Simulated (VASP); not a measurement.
## Hf (space group Fm-3m): computed properties

Calculation: r2SCAN meta-GGA, VASP's PBE PAW potentials (set 64) (plane waves; VASP).

For Hf, the space group is Fm-3m (225) and the cell is a = b = c = 4.466 Å, α = β = γ = 90.00°. The volume per atom comes out as 22.26 Å^3/atom and the band gap (over mesh and band path) comes out as none (metal, semimetal or under 0.01 eV). The density is 13.31 g/cm³.

```cif
data_Hf4
_chemical_formula_sum 'Hf4'
_space_group_name_H-M_alt 'Fm-3m'
_space_group_IT_number 225
_space_group_name_Hall '-F 4 2 3'
_cell_length_a 4.46560
_cell_length_b 4.46560
_cell_length_c 4.46560
_cell_angle_alpha 90.000
_cell_angle_beta 90.000
_cell_angle_gamma 90.000
loop_
_atom_site_label
_atom_site_type_symbol
_atom_site_symmetry_multiplicity
_atom_site_Wyckoff_symbol
_atom_site_fract_x
_atom_site_fract_y
_atom_site_fract_z
_atom_site_occupancy
Hf1 Hf 4 a 0.00000 0.00000 0.00000 1
```
(The calculation used a cell of 1 atom; values per cell refer to that cell.)

Unless said otherwise, spin-orbit coupling is left out, though it shifts the bands of the heavy elements here.

The structure comes from a computed database's Hf entry (Fm-3m); how it stands against other phases isn't given here. It was relaxed first. Symmetry was kept, so distortions that lower it aren't found.
